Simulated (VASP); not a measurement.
Wanted: the native input for a VASP 6.6.1 run.

```yaml
Task: single point
Functional: r2SCAN
Potentials_or_basis: VASP PAW PBE potentials, release 64 (Nb_sv, Na_pv, Tl_d)
Cutoff: 520 eV
k_mesh: 10 × 10 × 10
Occupations: fermi-dirac, width 0.0444 eV
Spin: no spin polarisation
Dipole_correction: no
Further_INCAR_settings: ALGO = Normal; EDIFF = 1e-06; NBANDS = 31
```

The system is NaNb2Tl.

```
CELL_PARAMETERS angstrom
1.82974 3.16920 0.00000
-1.82974 3.16920 0.00000
0.00000 -2.11280 6.00810
ATOMIC_POSITIONS crystal
Nb 0.25000 0.25000 0.75000
Nb 0.75000 0.75000 0.25000
Na 0.50000 0.50000 0.50000
Tl 0.00000 0.00000 0.00000
```

The cell was built by a generator and needn't be a form met in nature.

These files were run (other wordings do the same):

POSCAR

```
NaNb2Tl
1.0
    1.8297390700      3.1691955400      0.0000000000
   -1.8297390700      3.1691955400      0.0000000000
    0.0000000000     -2.1127970300      6.0080996800
Nb Na Tl
2 1 1
Direct
    0.2500000000      0.2500000000      0.7500000000
    0.7500000000      0.7500000000      0.2500000000
    0.5000000000      0.5000000000      0.5000000000
    0.0000000000      0.0000000000      0.0000000000
```

INCAR.step1

```
PREC = Accurate
ENCUT = 520
ISMEAR = -1
SIGMA = 0.0444
LREAL = F
LASPH = T
NELM = 100
NBANDS = 31
GGA = PE
ALGO = Normal
EDIFF = 1E-4
LWAVE = T
LCHARG = F
```

INCAR.step2

```
PREC = Accurate
ENCUT = 520
EDIFF = 1E-6
ISMEAR = -1
SIGMA = 0.0444
LREAL = F
LASPH = T
NELM = 100
ALGO = Normal
ISIF = 2
LWAVE = F
LCHARG = F
METAGGA = R2SCAN
LMIXTAU = T
NBANDS = 31
ISTART = 1
```

KPOINTS

```
Automatic mesh
0
Gamma
  10 10 10
```

Potentials or basis: VASP PAW PBE potentials, release 64 (Nb_sv, Na_pv, Tl_d).

The run is started by

```bash
$ cat potpaw_PBE.64/Nb_sv/POTCAR potpaw_PBE.64/Na_pv/POTCAR potpaw_PBE.64/Tl_d/POTCAR > POTCAR
$ cp INCAR.step1 INCAR
$ mpirun -np 1 vasp_std > vasp.out
$ cp INCAR.step2 INCAR
$ mpirun -np 1 vasp_std > vasp.out
```

It gave:

The pressure is 34.4 GPa. The largest force is 1.343 eV/Å and the band gap on the k mesh is none (metal or under the smearing width).

Caveat: the pressure on the cell as given is tens of GPa; the PAW data sets were made with another functional, which shifts forces and pressure a little.

Run time: 6.4 min on 1 thread of Intel(R) Xeon(R) 6975P-C (Granite Rapids) (shared host), peak memory 0.36 GiB.
